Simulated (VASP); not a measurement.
# Si (P4/mbm) in VASP: further runs, part 2 of 2

VASP 6.6.1. Earlier steps stand in the parts before.

## (4) Single point, PBE

The input, INCAR:

```
SYSTEM = Si
  PREC = Accurate
  ENCUT = 520
  EDIFF = 1E-6
  ISMEAR = 0
  SIGMA = 0.2
  LREAL = .False.
  LASPH = .True.
  NELM = 80
  ALGO = Normal
  ISIF = 2
  LWAVE = .False.
  LCHARG = .False.
  GGA = PE
  NBANDS = 36
```

The input, KPOINTS:

```
regular mesh
0
Gamma
  4 4 4
  0 0 0
```

The input, POSCAR:

```
Si
1.0
    0.0000000000      0.0000000000      5.0860703532
    6.3599297092      0.0000000000      0.0000000000
    0.0000000000      6.3599297092      0.0000000000
Si
12
Direct
    0.0000000000      0.1336673297      0.3663326703
    0.5000000000      0.1336673297      0.3663326703
    0.0000000000      0.3663326703      0.8663326703
    0.5000000000      0.3663326703      0.8663326703
    0.0000000000      0.8663326703      0.6336673297
    0.5000000000      0.8663326703      0.6336673297
    0.0000000000      0.6336673297      0.1336673297
    0.5000000000      0.6336673297      0.1336673297
    0.0000000000      0.0000000000      0.0000000000
    0.5000000000      0.0000000000      0.0000000000
    0.0000000000      0.5000000000      0.5000000000
    0.5000000000      0.5000000000      0.5000000000
```

Potentials or basis: VASP PAW PBE potentials, release 64 (Si).

Run with:

```bash
$ cat potpaw_PBE.64/Si/POTCAR > POTCAR
$ mpirun -np 1 vasp_std > vasp.out
```

OUTCAR:

```text
SYSTEM = Si
   PREC = Accurate
   ENCUT = 520
   EDIFF = 1E-6
   ISMEAR = 0
   LREAL = .False.
   LASPH = .True.
   NELM = 80
   ISIF = 2
   GGA = PE

 ion  position               nearest neighbor table
   1  0.000  0.134  0.366-   5 2.40   9 2.48  11 2.48   2 2.54   2 2.54
   2  0.500  0.134  0.366-   6 2.40  10 2.48  12 2.48   1 2.54   1 2.54
   3  0.000  0.366  0.866-   7 2.40   9 2.48  11 2.48   4 2.54   4 2.54
   4  0.500  0.366  0.866-   8 2.40  10 2.48  12 2.48   3 2.54   3 2.54
   5  0.000  0.866  0.634-   1 2.40   9 2.48  11 2.48   6 2.54   6 2.54
   6  0.500  0.866  0.634-   2 2.40  10 2.48  12 2.48   5 2.54   5 2.54
   7  0.000  0.634  0.134-   3 2.40   9 2.48  11 2.48   8 2.54   8 2.54
   8  0.500  0.634  0.134-   4 2.40  10 2.48  12 2.48   7 2.54   7 2.54
   9  0.000  0.000  0.000-   1 2.48   3 2.48   5 2.48   7 2.48  10 2.54  10 2.54
  10  0.500  0.000  0.000-   2 2.48   4 2.48   6 2.48   8 2.48   9 2.54   9 2.54
  11  0.000  0.500  0.500-   1 2.48   3 2.48   5 2.48   7 2.48  12 2.54  12 2.54
  12  0.500  0.500  0.500-   2 2.48   4 2.48   6 2.48   8 2.48  11 2.54  11 2.54
[... 7 lines left out ...]
 A1 = (   6.3599297092,   0.0000000000,   0.0000000000)
[... 911 lines left out ...]

------------------------ aborting loop because EDIFF is reached ----------------------------------------

  FORCE on cell =-STRESS in cart. coord.  units (eV):
  Direction    XX          YY          ZZ          XY          YZ          ZX
  --------------------------------------------------------------------------------------
  -------------------------------------------------------------------------------------
  Total       -0.3033153     -0.3033153      0.8156406      0.0000000      0.0000000      0.0000000
  in kB       -2.3622066     -2.3622066      6.3521749      0.0000000      0.0000000      0.0000000
  external PRESSURE =       0.5425873 kB  Pullay stress =       0.0000000 kB

 VOLUME and BASIS-vectors are now :
 -----------------------------------------------------------------------------
  energy-cutoff  :      520.00
  volume of cell :      205.72
      direct lattice vectors                 reciprocal lattice vectors
     0.000000000  0.000000000  5.086070353     0.000000000  0.000000000  0.196615448
     6.359929709  0.000000000  0.000000000     0.157234442  0.000000000  0.000000000
     0.000000000  6.359929709  0.000000000     0.000000000  0.157234442  0.000000000

 POSITION                                       TOTAL-FORCE (eV/Angst)
 -----------------------------------------------------------------------------------
      0.85011      2.32985      0.00000         0.016824     -0.016824     -0.000000
      0.85011      2.32985      2.54304         0.016824     -0.016824      0.000000
      2.32985      5.50981      0.00000        -0.016824     -0.016824      0.000000
      2.32985      5.50981      2.54304        -0.016824     -0.016824      0.000000
      5.50981      4.03008      0.00000        -0.016824      0.016824      0.000000
      5.50981      4.03008      2.54304        -0.016824      0.016824     -0.000000
      4.03008      0.85011      0.00000         0.016824      0.016824     -0.000000
      4.03008      0.85011      2.54304         0.016824      0.016824     -0.000000
      0.00000      0.00000      0.00000        -0.000000     -0.000000      0.000000
      0.00000      0.00000      2.54304        -0.000000     -0.000000      0.000000
      3.17996      3.17996      0.00000        -0.000000     -0.000000     -0.000000
      3.17996      3.17996      2.54304        -0.000000     -0.000000     -0.000000
 -----------------------------------------------------------------------------------
    total drift:                                0.000000      0.000000      0.000000

  FREE ENERGIE OF THE ION-ELECTRON SYSTEM (eV)
  ---------------------------------------------------
  free  energy   TOTEN  =       -60.7924787347 eV

  energy  without entropy=      -60.6523162099  energy(sigma->0) =      -60.72239747
```

stdout:

```text
POSCAR found type information on POSCAR Si
 POSCAR found :  1 types and      12 ions
 scaLAPACK will be used
 LDA part: xc-table for (Slater+PW92), standard interpolation
 POSCAR, INCAR and KPOINTS ok, starting setup
 FFT: planning ... GRIDC
 FFT: planning ... GRID_SOFT
 FFT: planning ... GRID
 WAVECAR not read
 entering main loop
```

It took 99 s on 1 thread of Intel Xeon 6975P-C, shared host; peak memory 0.32 GiB.

What came out:

| Property | Result |
| --- | --- |
| Free energy | -60.7925 eV |
| Pressure | 0.1 GPa |
| Largest force | 0.024 eV/Å |
| Band gap on the k mesh | zero (band 24 reaches 9.01 eV, above the bottom of band 25 at 6.51 eV) |

Forces on the atoms (eV/Å):
```
Si   0.017 -0.017  0.000
Si   0.017 -0.017  0.000
Si  -0.017 -0.017  0.000
Si  -0.017 -0.017  0.000
Si  -0.017  0.017  0.000
Si  -0.017  0.017  0.000
Si   0.017  0.017  0.000
Si   0.017  0.017  0.000
Si   0.000  0.000  0.000
Si   0.000  0.000  0.000
Si   0.000  0.000  0.000
Si   0.000  0.000  0.000
```

Stress tensor (GPa, compression positive):
```
-0.24  0.00  0.00
 0.00 -0.24  0.00
 0.00  0.00  0.64
```

## (5) Single point, PBE

This run uses another cell than the first one, of 17.14 Å³/atom, 1.274 times its volume.

The input, INCAR:

```
SYSTEM = Si
PREC     = Accurate       ! precision mode
ENCUT    = 520            ! plane-wave cutoff, eV
EDIFF    = 1E-6           ! SCF threshold, eV
ISMEAR   = 0              ! smearing method
SIGMA    = 0.1            ! smearing width, eV
LREAL    = .FALSE.        ! projectors in reciprocal space
LASPH    = .TRUE.         ! aspherical terms in the spheres
NELM     = 100            ! most SCF steps
ALGO     = Normal         ! electronic algorithm
ISIF     = 2              ! what is computed and relaxed
LWAVE    = .FALSE.        ! write WAVECAR
LCHARG   = .FALSE.        ! write CHGCAR
GGA      = PE             ! functional
NBANDS   = 21             ! bands
```

The input, KPOINTS:

```
Automatic mesh
0
G
  6 6 14
  0 0 0
```

The input, POSCAR:

```
Si
1.0
    6.3599297092      0.0000000000      0.0000000000
    0.0000000000      6.3599297092      0.0000000000
    0.0000000000      0.0000000000      2.5430351766
Si
6
Direct
    0.1336673297      0.3663326703      0.0000000000
    0.3663326703      0.8663326703      0.0000000000
    0.8663326703      0.6336673297      0.0000000000
    0.6336673297      0.1336673297      0.0000000000
    0.0000000000      0.0000000000      0.0000000000
    0.5000000000      0.5000000000      0.0000000000
```

Run with:

```bash
$ cat potpaw_PBE.64/Si/POTCAR > POTCAR
$ mpirun -np 1 vasp_std > vasp.out
```

Wall time 90 s (1 thread of Intel Xeon 6975P-C, shared host); peak memory 0.27 GiB.

The run converged. Its results:

| Quantity | Value |
| --- | --- |
| Free energy | -30.4226 eV |
| Pressure | -0.1 GPa |
| Band gap on the k mesh | zero (band 12 reaches 9.44 eV, above the bottom of band 13 at 5.84 eV) |

Levels at points of the mesh, in eV from the Fermi level:
```tsv
k point	band 10	band 11	band 12	band 13	band 14	band 15
(0.00, 0.00, 0.00)	0.38	0.46	1.52	1.52	3.71	4.46
(0.50, 0.00, 0.00)	-2.01	-0.62	-0.62	2.58	2.58	2.93
(0.50, 0.50, 0.00)	-3.97	-1.27	-1.27	2.84	2.84	3.22
(0.00, 0.00, 0.50)	-2.74	-2.28	-1.57	-1.57	-1.23	0.03
(0.50, 0.00, 0.50)	-3.21	-1.56	-1.56	-0.79	-0.79	1.88
(0.50, 0.50, 0.50)	-0.81	-0.44	-0.44	-0.36	-0.36	-0.03
```

## (6) Relaxation of cell and atoms, PBE

The input, INCAR:

```
PREC = Accurate ; ENCUT = 600
EDIFF = 1E-7 ; ISMEAR = 0
SIGMA = 0.1 ; LREAL = F
LASPH = T ; NELM = 60
ALGO = Normal ; ISIF = 3
LWAVE = F ; LCHARG = F
GGA = PE ; IBRION = 2
NSW = 90 ; EDIFFG = -0.04
```

The input, KPOINTS:

```
Automatic mesh
0
Gamma
  4 4 8
```

The input, POSCAR:

```
Si
1.0
    6.0381182100      0.0000000000      0.0000000000
    0.0000000000      6.0381182100      0.0000000000
    0.0000000000      0.0000000000      2.2140843200
Si
6
Direct
    0.1767953900      0.3232046100      0.0000000000
    0.3232046100      0.8232046100      0.0000000000
    0.8232046100      0.6767953900      0.0000000000
    0.6767953900      0.1767953900      0.0000000000
    0.0000000000      0.0000000000      0.0000000000
    0.5000000000      0.5000000000      0.0000000000
```

Potentials or basis: VASP PAW PBE potentials, release 64 (Si).

Run with:

```bash
$ cat potpaw_PBE.64/Si/POTCAR > POTCAR
$ mpirun -np 1 vasp_std > vasp.out
```

OUTCAR:

```text
PREC = Accurate
   ENCUT = 600
   EDIFF = 1E-7
   ISMEAR = 0
   LREAL = F
   LASPH = T
   NELM = 60
   ISIF = 3
   GGA = PE
   IBRION = 2
   NSW = 90
   EDIFFG = -0.04

 ion  position               nearest neighbor table
   1  0.177  0.323  0.000-   5 2.22   6 2.22   3 3.02   6 3.14   5 3.14   5 3.14   6 3.14   2 3.15
                             4 3.15   2 3.15   4 3.15
   2  0.323  0.823  0.000-   5 2.22   6 2.22   4 3.02   6 3.14   5 3.14   5 3.14   6 3.14   3 3.15
                             1 3.15   1 3.15   3 3.15
   3  0.823  0.677  0.000-   5 2.22   6 2.22   1 3.02   6 3.14   5 3.14   5 3.14   6 3.14   2 3.15
                             4 3.15   4 3.15   2 3.15
   4  0.677  0.177  0.000-   5 2.22   6 2.22   2 3.02   6 3.14   5 3.14   5 3.14   6 3.14   1 3.15
                             3 3.15   3 3.15   1 3.15
   5  0.000  0.000  0.000-   1 2.22   2 2.22   3 2.22   4 2.22   1 3.14   2 3.14   3 3.14   4 3.14
                             1 3.14   2 3.14   3 3.14   4 3.14
[... 1242 lines left out ...]
  free  energy   TOTEN  =       -29.1595234429 eV

  energy  without entropy=      -29.1288970818  energy(sigma->0) =      -29.14421026

[... ionic steps 4 to 15 ...]

--------------------------------------- Ionic step       16  -------------------------------------------

 number of electron      24.0000001 magnetization

------------------------ aborting loop because EDIFF is reached ----------------------------------------
[... 75 lines left out ...]
--------------------------------------- Ionic step       18  -------------------------------------------

 number of electron      24.0000000 magnetization

 Free energy of the ion-electron system (eV)
  ---------------------------------------------------
  ext. energy  EPLUGINS =         0.00000000
  ---------------------------------------------------
  free energy    TOTEN  =       -30.36628528 eV

  energy without entropy =      -30.34455150  energy(sigma->0) =      -30.35541839

 E-fermi :   7.4838     XC(G=0): -10.3115

 val. band max:        7.4644546145   @ k =   0.5000   0.2500   0.1250
 cond. band min:       7.4959967511   @ k =   0.0000   0.0000   0.5000
 fundamental gap:      0.0315421365
 Fermi energy:         7.4837611784
[... 489 lines left out ...]
  FREE ENERGIE OF THE ION-ELECTRON SYSTEM (eV)
  ---------------------------------------------------
  free  energy   TOTEN  =       -30.3662852845 eV

  energy  without entropy=      -30.3445515034  energy(sigma->0) =      -30.35541839

 reached required accuracy - stopping structural energy minimisation
```

OSZICAR:

```text
N       E                     dE             d eps       ncg     rms          rms(c)
DAV:   1     0.682562311982E+02    0.68256E+02   -0.11208E+04   960   0.143E+03
DAV:   2    -0.231808220104E+02   -0.91437E+02   -0.90191E+02  1304   0.191E+02
DAV:   3    -0.267849674051E+02   -0.36041E+01   -0.35566E+01  1304   0.346E+01
[... 185 lines left out ...]
DAV:   3    -0.303663026980E+02    0.38864E-03   -0.58025E-04  1040   0.122E-01    0.201E-02
DAV:   4    -0.303662920226E+02    0.10675E-04   -0.32647E-05  1232   0.350E-02    0.208E-02
DAV:   5    -0.303662874189E+02    0.46038E-05   -0.29488E-06  1160   0.979E-03    0.109E-02
DAV:   6    -0.303662853047E+02    0.21142E-05   -0.55145E-07  1072   0.443E-03    0.156E-03
DAV:   7    -0.303662852845E+02    0.20196E-07   -0.97488E-08   544   0.169E-03
  18 F= -.30366285E+02 E0= -.30355418E+02  d E =-.370550E-02
```

CONTCAR:

```text
Si
   1.00000000000000
     6.3542699845294877    0.0000000000000000   -0.0000000000000000
    -0.0000000000000000    6.3542699845294877   -0.0000000000000000
    -0.0000000000000000    0.0000000000000000    2.5470536880864509
  Si
     6
Direct
     0.1338787476238511    0.3661212523761489    1.0000000000000000
     0.3661212523761489    0.8661212523761491    0.0000000000000000
     0.8661212523761491    0.6338787476238509    0.0000000000000000
     0.6338787476238509    0.1338787476238511    0.0000000000000000
     0.0000000000000000    0.0000000000000000    0.0000000000000000
     0.5000000000000000    0.5000000000000000    0.0000000000000000

  0.00000000E+00  0.00000000E+00  0.00000000E+00
  0.00000000E+00  0.00000000E+00  0.00000000E+00
  0.00000000E+00  0.00000000E+00  0.00000000E+00
  0.00000000E+00  0.00000000E+00  0.00000000E+00
  0.00000000E+00  0.00000000E+00  0.00000000E+00
  0.00000000E+00  0.00000000E+00  0.00000000E+00
```

It took 5.8 min on 1 thread of Intel Xeon 6975P-C, shared host; peak memory 0.21 GiB.

What came out:

| Quantity | Value |
| --- | --- |
| Free energy | -30.3663 eV |
| Relaxed volume | 17.14 Å³/atom |
| Relaxed cell | a = 6.354 Å, b = 6.354 Å, c = 2.547 Å, α = 90.00°, β = 90.00°, γ = 90.00° |
| Space group after relaxing (to 0.05 Å) | P4/mbm (No. 127) |
| Energy gained by relaxing | 736.9 meV/atom |
| Ionic steps | 18 |
| Pressure after relaxing | 0.1 GPa |
| Largest force after relaxing | 0.025 eV/Å |

Forces on the atoms (eV/Å):
```
Si   0.018 -0.018  0.000
Si  -0.018 -0.018  0.000
Si  -0.018  0.018  0.000
Si   0.018  0.018  0.000
Si   0.000  0.000  0.000
Si   0.000  0.000  0.000
```

Stress tensor (GPa, compression positive):
```
 0.15  0.00  0.00
 0.00  0.15  0.00
 0.00  0.00 -0.13
```

Step by step:
| step | energy change (eV) | largest force (eV/Å) | pressure (GPa) | volume (Å³) |
| --- | --- | --- | --- | --- |
| 1 | 0.0000 | 1.5723 | 47.28 | 80.72 |
| 2 | -1.9902 | 0.3534 | -11.71 | 136.42 |
| 3 | -3.2148 | 0.6847 | -0.47 | 108.37 |
| 4 | -3.2144 | 0.6779 | -0.88 | 108.98 |
| 5 | -3.3071 | 0.7725 | -0.89 | 108.47 |
| 6 | -3.6421 | 0.9336 | -1.09 | 106.94 |
| 7 | -4.3037 | 0.5129 | -0.50 | 103.91 |
| 8 | 3.4502 | 18.2880 | 34.38 | 98.03 |
| 9 | -4.3082 | 0.5027 | -0.37 | 103.75 |
| 10 | -3.6448 | 3.2253 | 6.78 | 100.87 |
| 11 | -4.3485 | 0.2933 | 0.02 | 103.35 |
| 12 | -4.3648 | 0.1015 | 0.80 | 102.82 |
| 13 | -4.2358 | 1.2360 | 0.40 | 104.00 |
| 14 | -4.3824 | 0.3306 | 0.37 | 103.15 |
| 15 | -4.4178 | 0.0667 | -0.85 | 103.96 |
| 16 | -4.4179 | 0.0644 | -0.86 | 103.97 |
| 17 | -4.4194 | 0.0065 | 0.77 | 102.00 |
| 18 | -4.4216 | 0.0253 | 0.05 | 102.84 |

Final structure:
```
Si
1.0
     6.35427    0.00000    0.00000
     0.00000    6.35427    0.00000
     0.00000    0.00000    2.54705
Si
6
Direct
  0.13388 0.36612 0.00000
  0.36612 0.86612 0.00000
  0.86612 0.63388 0.00000
  0.63388 0.13388 0.00000
  0.00000 0.00000 0.00000
  0.50000 0.50000 0.00000
```

Caveat: the volume moved by over 15 % at a fixed basis, so the end points are rough; the bands computed are all filled at some k points, so no gap is given.

## (7) Relaxation of cell and atoms, PBE

This run uses another cell than the first one, of 17.16 Å³/atom, 1.276 times its volume.

The input, INCAR:

```
SYSTEM = Si
ALGO = Normal
EDIFF = 1E-7
EDIFFG = -0.01
ENCUT = 600
GGA = PE
IBRION = 2
ISIF = 3
ISMEAR = 0
LASPH = .True.
LCHARG = .False.
LREAL = .False.
LWAVE = .False.
NELM = 60
NSW = 100
PREC = Accurate
SIGMA = 0.1
```

The input, KPOINTS:

```
k-points
0
Gamma
  6 6 14
  0 0 0
```

The input, POSCAR:

```
Si
1.0
    6.3573697100      0.0000000000      0.0000000000
    0.0000000000      6.3573697100      0.0000000000
    0.0000000000      0.0000000000      2.5476850917
Si
6
Direct
    0.1341962643      0.3658037357      0.0000000000
    0.3658037357      0.8658037357      0.0000000000
    0.8658037357      0.6341962643      0.0000000000
    0.6341962643      0.1341962643      0.0000000000
    0.0000000000      0.0000000000      0.0000000000
    0.5000000000      0.5000000000      0.0000000000
```

Run with:

```bash
$ cat potpaw_PBE.64/Si/POTCAR > POTCAR
$ mpirun -np 1 vasp_std > vasp.out
```

Wall time 5.1 min (1 thread of Intel Xeon 6975P-C, shared host); peak memory 0.3 GiB.

The run converged. Its results:

* Free energy: -30.4231 eV
* Relaxed volume: 17.13 Å³/atom
* Relaxed cell: a = 6.359 Å, b = 6.359 Å, c = 2.543 Å, α = 90.00°, β = 90.00°, γ = 90.00°
* Space group after relaxing (to 0.05 Å): P4/mbm (No. 127)
* Energy gained by relaxing: 0.2 meV/atom
* Ionic steps: 4
* Pressure after relaxing: 0.0 GPa
* Largest force after relaxing: 0.004 eV/Å

Forces on the atoms (eV/Å):
```
Si  -0.003  0.003  0.000
Si   0.003  0.003  0.000
Si   0.003 -0.003  0.000
Si  -0.003 -0.003  0.000
Si   0.000  0.000  0.000
Si   0.000  0.000  0.000
```

Step by step:
```csv
step,energy change (eV),largest force (eV/Å),pressure (GPa),volume (Å³)
1,0.0000,0.0643,-0.19,102.97
2,-0.0008,0.0212,0.11,102.67
3,-0.0008,0.0230,0.10,102.68
4,-0.0009,0.0041,0.01,102.80
```

Final structure:
```xyz
6
Lattice="6.3586 0.0000 0.0000 0.0000 6.3586 0.0000 0.0000 0.0000 2.5425" Properties=species:S:1:pos:R:3 pbc="T T T"
Si    0.8501    2.3292    0.0000
Si    2.3292    5.5084    0.0000
Si    5.5084    4.0294    2.5425
Si    4.0294    0.8501    2.5425
Si    6.3586    6.3586    2.5425
Si    3.1793    3.1793    2.5425
```

Levels at points of the mesh, in eV from the Fermi level:
```csv
k point,band 10,band 11,band 12,band 13,band 14,band 15
"(0.00, 0.00, 0.00)",0.38,0.46,1.52,1.52,3.72,4.47
"(0.50, 0.00, 0.00)",-2.01,-0.62,-0.62,2.58,2.58,2.93
"(0.50, 0.50, 0.00)",-3.97,-1.27,-1.27,2.84,2.84,3.22
"(0.00, 0.00, 0.50)",-2.74,-2.28,-1.57,-1.57,-1.23,0.03
"(0.50, 0.00, 0.50)",-3.21,-1.56,-1.56,-0.79,-0.79,1.88
"(0.50, 0.50, 0.50)",-0.81,-0.44,-0.44,-0.36,-0.36,-0.02
```

Caveat: the bands computed are all filled at some k points, so no gap is given.

## (8) Summary

| task | cell | k mesh | cutoff (eV) | smearing | gap on the mesh (eV) | pressure (GPa) | relaxed volume (Å³/atom) | largest force (eV/Å) |
| --- | --- | --- | --- | --- | --- | --- | --- | --- |
| single point | a = 6.038, b = 6.038, c = 2.214 Å, 6 atoms | 4 × 4 × 8 | 520 | gaussian 0.1 eV | none | 47.3 | - | 1.57 |
| single point | a = 6.357, b = 6.357, c = 2.548 Å, 6 atoms | 4 × 4 × 8 | 520 | gaussian 0.1 eV | none | -0.1 | - | 0.01 |
| single point | a = 5.086, b = 6.360, c = 6.360 Å, 12 atoms | 4 × 4 × 4 | 520 | gaussian 0.2 eV | none | 0.1 | - | 0.02 |
| single point | a = 6.360, b = 6.360, c = 2.543 Å, 6 atoms | 6 × 6 × 14 | 520 | gaussian 0.1 eV | none | -0.1 | - | - |
| relaxation of cell and atoms | relaxed from a = 6.038, b = 6.038, c = 2.214 Å, 6 atoms | 4 × 4 × 8 | 600 | gaussian 0.1 eV | - | 0.1 | 17.14 | 0.03 |
| relaxation of cell and atoms | relaxed from a = 6.357, b = 6.357, c = 2.548 Å, 6 atoms | 6 × 6 × 14 | 600 | gaussian 0.1 eV | - | 0.0 | 17.13 | - |

Alike in all rows: level PBE; potentials or basis VASP PAW PBE potentials, release 64 (Si); no spin polarisation.

Caveats: the bands computed are all filled at some k points, so no gap is given (some runs); forces of over 1 eV/Å act on the atoms, so gaps and moduli don't describe the material at rest (some runs); the volume moved by over 15 % at a fixed basis, so the end points are rough (some runs).

Absolute energies hang on the potentials; compare differences alone.
